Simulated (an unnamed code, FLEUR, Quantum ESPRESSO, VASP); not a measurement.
## CrPd3 (Pm-3m, 4 atoms in the cell) computed with different codes at matched settings

Self-consistent single point, at a second geometry (lattice scaled by 0.98). First geometry:

```yaml
crystal:
  lattice:
    - [3.89088, 0.00000, 0.00000]
    - [0.00000, 3.89088, 0.00000]
    - [0.00000, 0.00000, 3.89088]
  atoms:
    - { symbol: Cr, position: [0.00000, 0.00000, 0.00000] }
    - { symbol: Pd, position: [0.00000, 0.50000, 0.50000] }
    - { symbol: Pd, position: [0.50000, 0.00000, 0.50000] }
    - { symbol: Pd, position: [0.50000, 0.50000, 0.00000] }
```
(The runs started spin-polarised and ended with the Cr moments parallel, in ferromagnetic order.)

Shared settings, as the unnamed code writes them: kpoints.mp_grid.grid = 9 9 9; scf.occupations.method = gaussian; scf.occupations.width = 0.272 eV. Potentials and cutoffs stand in the table.

```tsv
code	model	ΔF from the first geometry (meV/atom)	pressure (GPa)	size of the net moment (μB/atom)	cutoff
unnamed code	PBEsol, PAW files made with PBE	-10.7	3.78	0.65	default
VASP	PBEsol, VASP's PBE PAW potentials (set 64)	-11.0	3.21	0.65	300 eV
FLEUR	PBEsol, all-electron FLAPW (FLEUR), scalar-relativistic valence	–	–	0.65	Kmax 4.2 1/bohr
Quantum ESPRESSO	PBEsol, GBRV 1.5 ultrasoft (PBESOL) pseudopotentials	-6.0	4.61	0.66	50 Ry
```

A dash marks a value that a program does not give, or that is left out as unsure.

On the unnamed code's run: with one magnetic atom in the cell only a parallel order is possible.

The spread over the programs that give each value: ΔF from the first geometry within 5.0 meV/atom; pressure within 1.40 GPa; size of the net moment within 0.01 μB/atom.

FLEUR treats all electrons, but the usual bases taken here (sphere radii, linearisation, local orbitals, empty states) were not tested for convergence, so the values are no reference for the others. The unnamed code's pressure is given at a fixed set of plane waves, as the other plane-wave codes print theirs; with its correction for the finite basis it is 3.82 GPa.

VASP's run is marked for a possible Pulay error in its stress at this cutoff; no cutoff test was made.

The starting cell comes from a database of computed structures (which also holds hypothetical and non-ambient phases and stackings), without a prior relaxation at this level. For this run, on top of that: lattice scaled by 0.98.

Left out of this page: Elk and SIESTA (not drawn, or without a comparable value).

Keys are those of the unnamed code.
